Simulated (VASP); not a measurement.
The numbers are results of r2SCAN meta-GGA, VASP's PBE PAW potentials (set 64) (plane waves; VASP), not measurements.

Gaps are without spin-orbit coupling.

* **volume per atom**: 14.66 Å³/atom
* **band gap (over mesh and band path)**: 2.01 eV
* **smallest direct gap (over mesh and band path)**: 2.34 eV

Question: Which relaxed crystal gives these values?
(A) CsAu, Pm-3m (221)
(B) HfO2, Fm-3m (225)
(C) RbVF3, Pm-3m (221)
(D) MoS2, P6_3/mmc (194)

Answer: C, RbVF3, Pm-3m (221). It was run ferromagnetic, with 3 μB per formula unit; the one-formula cell can't hold antiferromagnetic order, which would change the gaps.
